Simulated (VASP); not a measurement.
A cell of FeAl (CsCl type) near equilibrium:

```
AlFe
1.0
    2.86726     0.00000     0.00000
    0.00000     2.86726     0.00000
    0.00000     0.00000     2.86726
Al Fe
1 1
Direct
  0.50000   0.50000   0.50000
  0.00000   0.00000   0.00000
```

All values below come from PBE GGA, VASP's PBE PAW potentials (set 64) (plane waves; VASP).

```
run               ΔE (meV/atom)   σxx   σyy   σzz  largest shear component, with its sign (GPa)  largest force (eV/Å)
----------------  -------------  ----  ----  ----  --------------------------------------------  --------------------
as it is                    0.0  0.23  0.23  0.23                                          0.00                 0.000
after one change            5.1  0.42  0.42  0.22                                          0.00                 0.410
```
Stress is in GPa, positive when the cell is compressed.

### Question
What was changed between the two runs?
(A) isotropic strain of +0.5 %
(B) atom 1 (Al) moved by -0.050 Å along z
(C) atom 1 (Al) moved by -0.150 Å along z

### Answer
B, atom 1 (Al) moved by -0.050 Å along z

The compound is FeAl in the CsCl type structure. The run is not spin-polarised, so no magnetic state was tried. The electron count is odd and the run is not spin-polarised, which forces a metal.
